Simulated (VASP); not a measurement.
```
CELL_PARAMETERS angstrom
     10.20423    -2.19026    -0.00481
     10.20423     2.19026    -0.00481
      9.73588     0.00000     3.75981
ATOMIC_POSITIONS crystal
  Bi 0.39973 0.39973 0.39973
  Bi 0.60027 0.60027 0.60027
  Te 0.00000 0.00000 0.00000
  Te 0.20969 0.20969 0.20969
  Te 0.79031 0.79031 0.79031
```

Method: PBE GGA with D3 dispersion (Becke-Johnson damping), VASP's PBE PAW potentials (set 64) (plane waves; VASP). Numerical set-up: 520 eV cut-off, 7×7×7 Γ-centred mesh, tetrahedra with Blöchl corrections, potentials Bi_d Te.

The cores are frozen and spin–orbit coupling is left out, though it matters for the p states of Bi and Te. Both limit the accuracy of the field gradients.

**Question.** Give the principal components of the electric field gradient (V/Å²) and the asymmetry η at each nucleus.

**Answer.** 
```tsv
atom	Vxx	Vyy	Vzz	η
Bi1	-12.6	-12.6	25.1	0.00
Bi2	-12.6	-12.6	25.1	0.00
Te3	-44.1	-44.1	88.1	0.00
Te4	-3.8	-3.8	7.6	0.00
Te5	-3.8	-3.8	7.6	0.00
```

The compound is Bi2Te3 in the tetradymite structure. It was relaxed first.
